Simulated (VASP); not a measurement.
These are LDA (Ceperley-Alder, Perdew-Zunger), VASP's LDA PAW potentials (set 64) (plane waves; VASP) values and carry that method's errors.

VASP input:

**POSCAR**
```
Co
1.0
  2.4873600000   0.0000000000   0.0000000000
 -1.2436800000   2.1541170000   0.0000000000
  0.0000000000   0.0000000000   4.0632900000
Co
2
Cartesian
  1.2436812437   0.7180382820   1.0558865394
 -0.0000012437   1.4360787180   3.0074034606
```

**KPOINTS**
```
Automatic mesh
0
Gamma
15 15 8
0 0 0
```

INCAR:
```
SYSTEM = Co
PREC = Accurate
ENCUT = 400
EDIFF = 1E-6
NELM = 100
ALGO = Normal
LREAL = .FALSE.
LASPH = .TRUE.
ISMEAR = 1
SIGMA = 0.1
LMAXMIX = 4
ISPIN = 2
LORBIT = 10
LWAVE = .FALSE.
LCHARG = .FALSE.
IBRION = 2
ISIF = 3
NSW = 60
EDIFFG = -0.01
```

POTCAR, in this order: Co (LDA.64 set). Program: vasp_std. The INCAR's line for the spin-polarised start is left out here.

Output

File OSZICAR:
```
       N       E                     dE             d eps       ncg     rms          rms(c)
DAV:   1     0.689149947888E+02    0.68915E+02   -0.70189E+03 11824   0.132E+03
DAV:   2    -0.166203898591E+02   -0.85535E+02   -0.79219E+02 11534   0.240E+02
DAV:   3    -0.185015101184E+02   -0.18811E+01   -0.18293E+01 14173   0.499E+01
DAV:   4    -0.185319336432E+02   -0.30424E-01   -0.30416E-01 16800   0.481E+00
DAV:   5    -0.185321409219E+02   -0.20728E-03   -0.20728E-03 14540   0.384E-01    0.151E+01
DAV:   6    -0.166740462259E+02    0.18581E+01   -0.15364E+01 12409   0.807E+01    0.829E+00
DAV:   7    -0.161493254277E+02    0.52472E+00   -0.22957E+00 13130   0.302E+01    0.375E+00
DAV:   8    -0.161317990649E+02    0.17526E-01   -0.17157E-02 16545   0.144E+00    0.187E+00
DAV:   9    -0.161160067681E+02    0.15792E-01   -0.43262E-03 18115   0.105E+00    0.628E-01
DAV:  10    -0.161158052585E+02    0.20151E-03   -0.32558E-04 15357   0.255E-01    0.388E-01
DAV:  11    -0.161155606955E+02    0.24456E-03   -0.28207E-04 14876   0.271E-01    0.442E-02
DAV:  12    -0.161155490718E+02    0.11624E-04   -0.17348E-05 14417   0.407E-02    0.199E-02
DAV:  13    -0.161155448493E+02    0.42225E-05   -0.13430E-06  8978   0.181E-02    0.110E-02
DAV:  14    -0.161155452981E+02   -0.44884E-06   -0.76788E-07  7713   0.123E-02
   1 F= -.16115545E+02 E0= -.16115741E+02  d E =-.161155E+02  mag=     3.1855
       N       E                     dE             d eps       ncg     rms          rms(c)
DAV:   1    -0.232257056207E+02   -0.71102E+01   -0.86623E+01 11611   0.159E+02    0.253E+01
DAV:   2    -0.168915467530E+02    0.63342E+01   -0.25844E+01 12878   0.112E+02    0.115E+01
DAV:   3    -0.162759410461E+02    0.61561E+00   -0.22483E+00 13137   0.299E+01    0.589E+00
DAV:   4    -0.161594100762E+02    0.11653E+00   -0.39688E-02 15287   0.183E+00    0.222E+00
DAV:   5    -0.160643795959E+02    0.95030E-01   -0.23734E-02 18352   0.208E+00    0.420E-01
DAV:   6    -0.160643348305E+02    0.44765E-04   -0.67897E-03 13824   0.149E+00    0.163E-01
DAV:   7    -0.160645452568E+02   -0.21043E-03   -0.14484E-04 16844   0.154E-01    0.880E-02
DAV:   8    -0.160646190485E+02   -0.73792E-04   -0.46479E-05 15278   0.130E-01    0.781E-02
DAV:   9    -0.160646311901E+02   -0.12142E-04   -0.81575E-06 12614   0.429E-02    0.602E-02
DAV:  10    -0.160646575167E+02   -0.26327E-04   -0.27315E-05 13893   0.933E-02    0.293E-02
DAV:  11    -0.160646634505E+02   -0.59337E-05   -0.13479E-05 12297   0.671E-02    0.470E-03
DAV:  12    -0.160646636670E+02   -0.21651E-06   -0.45739E-07  7184   0.105E-02
   2 F= -.16064664E+02 E0= -.16064446E+02  d E =0.508816E-01  mag=     2.4413
       N       E                     dE             d eps       ncg     rms          rms(c)
DAV:   1    -0.184034446114E+02   -0.23388E+01   -0.28692E+01 11527   0.106E+02    0.120E+01
DAV:   2    -0.166674407499E+02    0.17360E+01   -0.10269E+01 12689   0.632E+01    0.683E+00
DAV:   3    -0.163031280746E+02    0.36431E+00   -0.99887E-01 12591   0.210E+01    0.343E+00
DAV:   4    -0.162706077550E+02    0.32520E-01   -0.18565E-02 13979   0.149E+00    0.143E+00
DAV:   5    -0.162386349664E+02    0.31973E-01   -0.91627E-03 17718   0.130E+00    0.255E-01
DAV:   6    -0.162386759022E+02   -0.40936E-04   -0.51024E-04 13750   0.282E-01    0.906E-02
DAV:   7    -0.162387626233E+02   -0.86721E-04   -0.32627E-05 16130   0.681E-02    0.560E-02
DAV:   8    -0.162387727091E+02   -0.10086E-04   -0.63392E-06 13822   0.329E-02    0.205E-02
DAV:   9    -0.162387712509E+02    0.14582E-05   -0.39649E-07  6936   0.114E-02    0.235E-03
DAV:  10    -0.162387712291E+02    0.21750E-07   -0.18771E-07  6509   0.583E-03
   3 F= -.16238771E+02 E0= -.16238549E+02  d E =-.123226E+00  mag=     2.9922
       N       E                     dE             d eps       ncg     rms          rms(c)
DAV:   1    -0.162430409239E+02   -0.42697E-02   -0.48660E-02 11583   0.416E+00    0.515E-01
DAV:   2    -0.162398762503E+02    0.31647E-02   -0.17131E-02 12703   0.278E+00    0.308E-01
DAV:   3    -0.162392146672E+02    0.66158E-03   -0.18891E-03 12696   0.914E-01    0.140E-01
DAV:   4    -0.162391540405E+02    0.60627E-04   -0.28501E-05 15488   0.647E-02    0.500E-02
DAV:   5    -0.162390998074E+02    0.54233E-04   -0.11137E-05 17806   0.473E-02    0.741E-03
DAV:   6    -0.162390999499E+02   -0.14246E-06   -0.83139E-07  7229   0.108E-02
   4 F= -.16239100E+02 E0= -.16238885E+02  d E =-.123555E+00  mag=     2.9839
       N       E                     dE             d eps       ncg     rms          rms(c)
DAV:   1    -0.162492073753E+02   -0.10108E-01   -0.58682E+00 11968   0.171E+01    0.114E+00
DAV:   2    -0.162573469981E+02   -0.81396E-02   -0.11205E-01 14300   0.443E+00    0.560E-01
DAV:   3    -0.162579192267E+02   -0.57223E-03   -0.51740E-03 15300   0.889E-01    0.229E-01
DAV:   4    -0.162572676795E+02    0.65155E-03   -0.53557E-04 15061   0.239E-01    0.955E-02
DAV:   5    -0.162572048678E+02    0.62812E-04   -0.83251E-05 14037   0.957E-02    0.340E-02
DAV:   6    -0.162571994189E+02    0.54489E-05   -0.76856E-06 15958   0.419E-02    0.992E-03
DAV:   7    -0.162571987679E+02    0.65101E-06   -0.84484E-07  6628   0.184E-02
   5 F= -.16257199E+02 E0= -.16256968E+02  d E =-.180988E-01  mag=     2.9813
       N       E                     dE             d eps       ncg     rms          rms(c)
DAV:   1    -0.162572857027E+02   -0.86284E-04   -0.89543E-02 12010   0.214E+00    0.141E-01
DAV:   2    -0.162574193053E+02   -0.13360E-03   -0.16774E-03 13878   0.519E-01    0.686E-02
DAV:   3    -0.162574289179E+02   -0.96126E-05   -0.74680E-05 14484   0.101E-01    0.280E-02
DAV:   4    -0.162574183755E+02    0.10542E-04   -0.84066E-06 14010   0.301E-02    0.104E-02
DAV:   5    -0.162574173847E+02    0.99076E-06   -0.12618E-06  7174   0.131E-02
   6 F= -.16257417E+02 E0= -.16257185E+02  d E =-.183174E-01  mag=     2.9807
       N       E                     dE             d eps       ncg     rms          rms(c)
DAV:   1    -0.162886138316E+02   -0.31195E-01   -0.38275E-01 11541   0.119E+01    0.144E+00
DAV:   2    -0.162633772447E+02    0.25237E-01   -0.13765E-01 12437   0.783E+00    0.869E-01
DAV:   3    -0.162580136103E+02    0.53636E-02   -0.15168E-02 12381   0.259E+00    0.399E-01
DAV:   4    -0.162575298508E+02    0.48376E-03   -0.20337E-04 14485   0.176E-01    0.145E-01
DAV:   5    -0.162570935362E+02    0.43631E-03   -0.94193E-05 17792   0.136E-01    0.209E-02
DAV:   6    -0.162570964394E+02   -0.29032E-05   -0.62363E-06 13085   0.253E-02    0.852E-03
DAV:   7    -0.162570968039E+02   -0.36449E-06   -0.53071E-07  6670   0.997E-03
   7 F= -.16257097E+02 E0= -.16256914E+02  d E =0.320581E-03  mag=     3.0052
       N       E                     dE             d eps       ncg     rms          rms(c)
DAV:   1    -0.162680815945E+02   -0.10985E-01   -0.12259E-01 11548   0.666E+00    0.826E-01
DAV:   2    -0.162598782617E+02    0.82033E-02   -0.44128E-02 12430   0.446E+00    0.494E-01
DAV:   3    -0.162581938635E+02    0.16844E-02   -0.48205E-03 12374   0.146E+00    0.225E-01
DAV:   4    -0.162580365022E+02    0.15736E-03   -0.66022E-05 14821   0.997E-02    0.800E-02
DAV:   5    -0.162578965438E+02    0.13996E-03   -0.28139E-05 17802   0.752E-02    0.122E-02
DAV:   6    -0.162578969372E+02   -0.39337E-06   -0.23802E-06 11866   0.162E-02
   8 F= -.16257897E+02 E0= -.16257675E+02  d E =-.479552E-03  mag=     2.9913
```

**OUTCAR**
```
------------------------ aborting loop because EDIFF is reached ----------------------------------------
  FORCE on cell =-STRESS in cart. coord.  units (eV):
  Direction    XX          YY          ZZ          XY          YZ          ZX
  --------------------------------------------------------------------------------------
  Total        0.0034513      0.0034513      0.0004737      0.0000000      0.0000000      0.0000000
  in kB        0.2776041      0.2776041      0.0381005      0.0000000      0.0000000      0.0000000
  external PRESSURE =       0.1977696 kB  Pullay stress =       0.0000000 kB
  volume of cell :       19.92
      direct lattice vectors                 reciprocal lattice vectors
     2.425317199  0.000000000 -0.000000000     0.412317201  0.238051442  0.000000000
    -1.212658600  2.100386354  0.000000000    -0.000000000  0.476102884  0.000000000
     0.000000000 -0.000000000  3.910209497     0.000000000  0.000000000  0.255740773
 POSITION                                       TOTAL-FORCE (eV/Angst)
 -----------------------------------------------------------------------------------
      1.21266      0.70013      0.97780         0.000000      0.000000     -0.004817
     -0.00000      1.40026      2.93241        -0.000000     -0.000000      0.004817
 -----------------------------------------------------------------------------------
    total drift:                                0.000000     -0.000000      0.000000
  FREE ENERGIE OF THE ION-ELECTRON SYSTEM (eV)
  ---------------------------------------------------
  free  energy   TOTEN  =       -16.2578969372 eV

  energy  without entropy=      -16.2572307458  energy(sigma->0) =      -16.25767487

 total charge

# of ion       s       p       d       tot
------------------------------------------
    1        0.526   0.594   7.340   8.461
    2        0.526   0.594   7.340   8.461
--------------------------------------------------
tot          1.052   1.189  14.681  16.921

 magnetization (x)

# of ion       s       p       d       tot
------------------------------------------
    1       -0.013  -0.038   1.539   1.488
    2       -0.013  -0.038   1.539   1.488
--------------------------------------------------
tot         -0.026  -0.076   3.077   2.975

 reached required accuracy - stopping structural energy minimisation
```
(Selected blocks of OUTCAR.)

**CONTCAR**
```
Co
   1.00000000000000
     2.4253171990267921    0.0000000000000000   -0.0000000000000000
    -1.2126585995133961    2.1003863543177248    0.0000000000000000
     0.0000000000000000   -0.0000000000000000    3.9102094967907646
  Co
     2
Direct
     0.6666669999999968    0.3333330000000032    0.2500633369789724
     0.3333330000000032    0.6666669999999968    0.7499366630210275
```

OUTCAR:
```
 val. band max:       11.1729732571   @ k =   0.2667   0.1333   0.0000

 cond. band min:      11.1817902617   @ k =   0.1333   0.1333   0.1250


 Fermi energy:        11.1808756454

 spin component 1

 k-point     1 :       0.0000    0.0000    0.0000
  band No.  band energies     occupation
      1       1.7691      1.00000
      2       5.7054      1.00000
      3       8.6017      1.00000
      4       8.6155      1.00000
      5       8.6155      1.00000
      6       8.9867      1.00000
      7       8.9867      1.00000
      8       9.3825      1.00000
      9       9.3825      1.00000
     10      10.6736      1.00000
     11      10.6736      1.00000
     12      11.1078      0.97009
     13      18.4704      0.00000
     14      33.8429      0.00000
     15      37.2017      0.00000

 k-point     2 :       0.0667   -0.0000    0.0000
  band No.  band energies     occupation
      1       1.9355      1.00000
      2       5.8096      1.00000
      3       8.4004      1.00000
      4       8.6996      1.00000
      5       8.7905      1.00000
      6       8.9462      1.00000
      7       9.0611      1.00000
      8       9.2791      1.00000
      9       9.3281      1.00000
     10       9.8776      1.00000
     11      10.6977      1.00000
     12      12.1118     -0.00000
     13      18.4912      0.00000
     14      32.8642      0.00000
     15      35.0171      0.00000

 k-point     3 :       0.1333   -0.0000    0.0000
  band No.  band energies     occupation
      1       2.4228      1.00000
      2       6.0889      1.00000
      3       8.1469      1.00000
      4       8.7217      1.00000
      5       8.8000      1.00000
      6       8.9421      1.00000
      7       9.0409      1.00000
      8       9.1854      1.00000
      9       9.2746      1.00000
     10       9.4206      1.00000
     11      10.7549      1.00000
     12      13.4449      0.00000
     13      18.5623      0.00000
...
```

Energy and stress use the plane-wave basis of the starting cell. The run has a spin-polarised start.

The structure comes from a computed database's Co entry (P-3m1); how it stands against other phases isn't given here. This run relaxes it. It ends in space group P6_3/mmc. Symmetry was kept, so distortions that lower it aren't found.
